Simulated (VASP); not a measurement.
VASP runs on HfS2 (space group P-3m1) share one base input (PBE GGA, plane waves, VASP's PBE PAW potentials (set 64)) and change the settings named in each case.

### KPOINTS
```
Automatic mesh
0
Gamma
7 7 4
0 0 0
```

### POSCAR
```
HfS2
1
    3.6170940000     0.0000000000     0.0000000000
   -1.8085470000     3.1324950000     0.0000000000
    0.0000000000     0.0000000000     6.0180160000
Hf S
1 2
Direct
  0.0000000000   0.0000000000   0.0000000000
  0.6666670000   0.3333330000   0.7639500000
  0.3333330000   0.6666670000   0.2360500000
```

INCAR:
```
# general
SYSTEM  = HfS2
PREC    = Accurate
ENCUT   = 300   # plane-wave cut-off (eV)
LREAL   = .False.   # projection in real space or not
LASPH   = .True.   # aspherical one-centre terms

# electronic loop
EDIFF   = 1E-6   # SCF stop (eV)
NELM    = 100   # most electronic steps
ALGO    = Normal   # blocked Davidson
LMAXMIX = 6

# smearing
ISMEAR  = 0   # Gaussian
SIGMA   = 0.01   # width (eV)

# functional
GGA     = PE

# ions
ISIF    = 2

# output
LWAVE   = .False.
LCHARG  = .False.
```

POTCAR, in this order: Hf_pv S (PBE.64 set). Program: vasp_std.

```
change                                                                                                                          E(σ→0) (eV/atom)  pressure (GPa)
------------------------------------------------------------------------------------------------------------------------------  ----------------  --------------
base run                                                                                                                                 -7.6256            2.95
GGA removed, POTCAR Hf_pv S (LDA.64 set)                                                                                                 -8.2734           -2.78
GGA_COMPAT = .FALSE., LNONCOLLINEAR = .TRUE., LSORBIT = .TRUE., MAGMOM = 0.0 0.0 0.0 0.0 0.0 0.0 0.0 0.0 0.0, program vasp_ncl           -7.8419      (withheld)
KPOINTS 2×2×1 Γ-centred mesh                                                                                                             -7.3040            5.22
LDAU = .TRUE., LDAUJ = 0 0, LDAUL = 2 -1, LDAUTYPE = 2, LDAUU = 7.0 0                                                                    -6.3200           11.54
```

What belongs in the gaps?

- GGA_COMPAT = .FALSE., LNONCOLLINEAR = .TRUE., LSORBIT = .TRUE., MAGMOM = 0.0 0.0 0.0 0.0 0.0 0.0 0.0 0.0 0.0, program vasp_ncl, pressure (GPa): 2.94

Energies of different potentials or functionals have different zeros.  Unless said otherwise, spin-orbit coupling is left out, though it shifts the bands of the heavy elements here. At 300 eV the pressure can carry a Pulay error.

Left out are runs that ran out of time, are held back, or changed the cell or the kind of run, fixed moments of cells without a moment, rows past the twelfth, gaps on odd meshes, pressures of charged cells and columns that move by less than the noise.

The structure comes from a computed database's HfS2 entry; how it stands against other phases isn't given here. The cell was not relaxed at this level, its lattice was scaled by up to 2.5 %.
